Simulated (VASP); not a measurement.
Given:

```
CELL_PARAMETERS angstrom
     10.93707     0.00000     0.00000
      0.00000    10.93707     0.00000
      0.00000     0.00000    10.93707
ATOMIC_POSITIONS crystal
  Si 0.50000 0.00000 0.00000
  Si 0.62500 0.12500 0.12500
  Si 0.75000 0.25000 0.00000
  Si 0.87500 0.37500 0.12500
  Si 0.75000 0.00000 0.25000
  Si 0.87500 0.12500 0.37500
  Si 0.00000 0.00000 0.00000
  Si 0.12500 0.12500 0.12500
  Si 0.25000 0.25000 0.00000
  Si 0.37751 0.37545 0.12185
  Si 0.50000 0.50000 0.00000
  Si 0.62500 0.62500 0.12500
  Si 0.75000 0.75000 0.00000
  Si 0.87500 0.87500 0.12500
  Si 0.25000 0.00000 0.25000
  Si 0.37813 0.12597 0.37459
  Si 0.50186 0.25453 0.25126
  Si 0.62057 0.37168 0.37634
  Si 0.75000 0.50000 0.25000
  Si 0.87500 0.62500 0.37500
  Si 0.50000 0.00000 0.50000
  Si 0.62500 0.12500 0.62500
  Si 0.75000 0.25000 0.50000
  Si 0.87500 0.37500 0.62500
  Si 0.75000 0.00000 0.75000
  Si 0.87500 0.12500 0.87500
  Si 0.00000 0.50000 0.00000
  Si 0.12500 0.62500 0.12500
  Si 0.25000 0.75000 0.00000
  Si 0.37500 0.87500 0.12500
  Si 0.00000 0.25000 0.25000
  Si 0.12562 0.37510 0.37506
  Si 0.24963 0.50040 0.25071
  Si 0.37072 0.62222 0.37282
  Si 0.50000 0.75000 0.25000
  Si 0.62500 0.87500 0.37500
  Si 0.00000 0.00000 0.50000
  Si 0.12500 0.12500 0.62500
  Si 0.24560 0.24642 0.49766
  Si 0.37826 0.37049 0.62154
  Si 0.49807 0.50037 0.49645
  Si 0.62500 0.62500 0.62500
  Si 0.75000 0.75000 0.50000
  Si 0.87500 0.87500 0.62500
  Si 0.25000 0.00000 0.75000
  Si 0.37500 0.12500 0.87500
  Si 0.50000 0.25000 0.75000
  Si 0.62500 0.37500 0.87500
  Si 0.75000 0.50000 0.75000
  Si 0.87500 0.62500 0.87500
  Si 0.00000 0.75000 0.25000
  Si 0.12500 0.87500 0.37500
  Si 0.00000 0.50000 0.50000
  Si 0.12500 0.62500 0.62500
  Si 0.25000 0.75000 0.50000
  Si 0.37500 0.87500 0.62500
  Si 0.00000 0.25000 0.75000
  Si 0.12500 0.37500 0.87500
  Si 0.25000 0.50000 0.75000
  Si 0.37500 0.62500 0.87500
  Si 0.50000 0.75000 0.75000
  Si 0.62500 0.87500 0.87500
  Si 0.00000 0.75000 0.75000
  Si 0.12500 0.87500 0.87500
  O  0.37300 0.37334 0.37745
```
Cell charge +1.

Computed with PBE GGA, VASP's PBE PAW potentials (set 64) (plane waves; VASP 6.6.1). Run with PREC = Normal, LREAL = Auto, ISYM = 0, NELECT = 261.0, EDIFF = 1E-5, 400 eV cut-off, 1×1×1 Γ-centred mesh, Gaussian smearing of 0.050 eV, potentials Si O. Starting moments (MAGMOM): 65*0.0154. The cell's moment is fixed (NUPDOWN = 1).

At this cut-off the stress carries a Pulay error, which pulls relaxed volumes low. The cell is charged, with a uniform compensating background. The supercell is sampled at Γ alone, which is coarse: total energies, pressure and levels can be off, energies of defects by several tenths of an eV.

Task: The ions are relaxed. Which structure does the run end with?

Result: 
```
CELL_PARAMETERS angstrom
     10.93707     0.00000     0.00000
      0.00000    10.93707     0.00000
      0.00000     0.00000    10.93707
ATOMIC_POSITIONS crystal
  Si 0.50038 0.99753 0.99874
  Si 0.62740 0.12232 0.12259
  Si 0.75246 0.24928 0.99887
  Si 0.87419 0.37475 0.12372
  Si 0.75022 0.99960 0.24985
  Si 0.87454 0.12351 0.37526
  Si 0.99995 0.99967 0.99908
  Si 0.12437 0.12488 0.12560
  Si 0.24994 0.24997 0.00173
  Si 0.37534 0.37452 0.12693
  Si 0.49989 0.50001 0.00173
  Si 0.62507 0.62537 0.12578
  Si 0.75010 0.74989 0.99929
  Si 0.87545 0.87437 0.12548
  Si 0.24877 0.99883 0.24899
  Si 0.37767 0.11913 0.37241
  Si 0.50239 0.24733 0.24729
  Si 0.63075 0.37186 0.37235
  Si 0.75115 0.50079 0.24896
  Si 0.87559 0.62485 0.37467
  Si 0.50015 0.99888 0.50084
  Si 0.62455 0.12517 0.62518
  Si 0.75096 0.24943 0.50089
  Si 0.87496 0.37452 0.62597
  Si 0.75009 0.99944 0.74809
  Si 0.87695 0.12362 0.87302
  Si 0.99744 0.50040 0.99918
  Si 0.12467 0.62489 0.12327
  Si 0.24924 0.75236 0.99946
  Si 0.37491 0.87585 0.12376
  Si 0.99530 0.24913 0.24833
  Si 0.11688 0.37543 0.37091
  Si 0.24856 0.50142 0.24994
  Si 0.37467 0.63315 0.37081
  Si 0.50073 0.75470 0.24820
  Si 0.62624 0.87533 0.37530
  Si 0.00239 0.00224 0.49802
  Si 0.13042 0.12938 0.62070
  Si 0.27442 0.27687 0.47999
  Si 0.37676 0.37342 0.65045
  Si 0.47379 0.47606 0.48006
  Si 0.61987 0.61903 0.62048
  Si 0.74723 0.74721 0.49804
  Si 0.87563 0.87383 0.62415
  Si 0.24983 0.00304 0.74788
  Si 0.37454 0.12199 0.87866
  Si 0.50405 0.24596 0.75992
  Si 0.62791 0.37523 0.87895
  Si 0.74640 0.49987 0.74774
  Si 0.87405 0.62464 0.87347
  Si 0.00002 0.74959 0.24898
  Si 0.12488 0.87402 0.37453
  Si 0.99808 0.50010 0.50063
  Si 0.12685 0.62296 0.62404
  Si 0.24964 0.75172 0.50055
  Si 0.37517 0.87464 0.62597
  Si 0.00270 0.25037 0.74749
  Si 0.12322 0.37360 0.87846
  Si 0.24710 0.50277 0.75820
  Si 0.37592 0.62668 0.87868
  Si 0.49931 0.74688 0.74757
  Si 0.62589 0.87271 0.87322
  Si 0.00030 0.74919 0.74797
  Si 0.12498 0.87529 0.87346
  O  0.36573 0.38451 0.40497
```
Cell charge +1. The cell ends with 1.00 μB, on the first 30 sites 0.01 0.01 0.01 0.01 0.01 0.01 0.01 0.01 0.01 0.01 0.01 0.01 0.01 0.01 0.01 0.01 0.01 0.01 0.01 0.01 0.01 0.01 0.01 0.01 0.01 0.01 0.01 0.01 0.01 0.01 μB.

Task: How much energy does the relaxation gain?

Result: The energy (σ→0) changes by -22.4 meV/atom, in 34 ionic steps. The first 25 are listed.

```json
[
 {"step": "1", "E(σ→0) (eV)": "-350.1214", "max force (eV/Å)": "1.136", "pressure (GPa)": "-0.47", "volume (Å³)": "1308.29"},
 {"step": "2", "E(σ→0) (eV)": "-350.3189", "max force (eV/Å)": "0.580", "pressure (GPa)": "-0.47", "volume (Å³)": "1308.29"},
 {"step": "3", "E(σ→0) (eV)": "-350.3329", "max force (eV/Å)": "0.540", "pressure (GPa)": "-0.47", "volume (Å³)": "1308.29"},
 {"step": "4", "E(σ→0) (eV)": "-350.4291", "max force (eV/Å)": "0.407", "pressure (GPa)": "-0.45", "volume (Å³)": "1308.29"},
 {"step": "5", "E(σ→0) (eV)": "-350.5960", "max force (eV/Å)": "0.644", "pressure (GPa)": "-0.33", "volume (Å³)": "1308.29"},
 {"step": "6", "E(σ→0) (eV)": "-350.6579", "max force (eV/Å)": "0.587", "pressure (GPa)": "-0.32", "volume (Å³)": "1308.29"},
 {"step": "7", "E(σ→0) (eV)": "-350.8034", "max force (eV/Å)": "0.571", "pressure (GPa)": "-0.28", "volume (Å³)": "1308.29"},
 {"step": "8", "E(σ→0) (eV)": "-350.7546", "max force (eV/Å)": "1.006", "pressure (GPa)": "-0.16", "volume (Å³)": "1308.29"},
 {"step": "9", "E(σ→0) (eV)": "-350.8512", "max force (eV/Å)": "0.656", "pressure (GPa)": "-0.25", "volume (Å³)": "1308.29"},
 {"step": "10", "E(σ→0) (eV)": "-350.9394", "max force (eV/Å)": "0.561", "pressure (GPa)": "-0.26", "volume (Å³)": "1308.29"},
 {"step": "11", "E(σ→0) (eV)": "-351.0673", "max force (eV/Å)": "0.955", "pressure (GPa)": "-0.25", "volume (Å³)": "1308.29"},
 {"step": "12", "E(σ→0) (eV)": "-351.1547", "max force (eV/Å)": "0.921", "pressure (GPa)": "-0.22", "volume (Å³)": "1308.29"},
 {"step": "13", "E(σ→0) (eV)": "-351.1864", "max force (eV/Å)": "0.853", "pressure (GPa)": "-0.18", "volume (Å³)": "1308.29"},
 {"step": "14", "E(σ→0) (eV)": "-351.2783", "max force (eV/Å)": "0.660", "pressure (GPa)": "-0.17", "volume (Å³)": "1308.29"},
 {"step": "15", "E(σ→0) (eV)": "-351.3598", "max force (eV/Å)": "0.737", "pressure (GPa)": "-0.10", "volume (Å³)": "1308.29"},
 {"step": "16", "E(σ→0) (eV)": "-351.4339", "max force (eV/Å)": "0.556", "pressure (GPa)": "-0.05", "volume (Å³)": "1308.29"},
 {"step": "17", "E(σ→0) (eV)": "-351.4740", "max force (eV/Å)": "0.594", "pressure (GPa)": "0.03", "volume (Å³)": "1308.29"},
 {"step": "18", "E(σ→0) (eV)": "-351.5261", "max force (eV/Å)": "0.183", "pressure (GPa)": "0.02", "volume (Å³)": "1308.29"},
 {"step": "19", "E(σ→0) (eV)": "-351.5325", "max force (eV/Å)": "0.340", "pressure (GPa)": "0.02", "volume (Å³)": "1308.29"},
 {"step": "20", "E(σ→0) (eV)": "-351.5521", "max force (eV/Å)": "0.151", "pressure (GPa)": "0.01", "volume (Å³)": "1308.29"},
 {"step": "21", "E(σ→0) (eV)": "-351.5527", "max force (eV/Å)": "0.169", "pressure (GPa)": "0.01", "volume (Å³)": "1308.29"},
 {"step": "22", "E(σ→0) (eV)": "-351.5602", "max force (eV/Å)": "0.098", "pressure (GPa)": "0.03", "volume (Å³)": "1308.29"},
 {"step": "23", "E(σ→0) (eV)": "-351.5615", "max force (eV/Å)": "0.103", "pressure (GPa)": "0.04", "volume (Å³)": "1308.29"},
 {"step": "24", "E(σ→0) (eV)": "-351.5672", "max force (eV/Å)": "0.087", "pressure (GPa)": "0.02", "volume (Å³)": "1308.29"},
 {"step": "25", "E(σ→0) (eV)": "-351.5685", "max force (eV/Å)": "0.098", "pressure (GPa)": "0.02", "volume (Å³)": "1308.29"}
]
```

The cell is a supercell with a defect, built from Si (diamond): O_i, charge +1. The oxygen starts near the tetrahedral interstitial site and ends bridging two Si atoms that are second neighbours in the crystal. This isn't the known ground state of interstitial oxygen in silicon, where it sits in a bond between nearest neighbours: the relaxation stopped in a higher arrangement near its start.
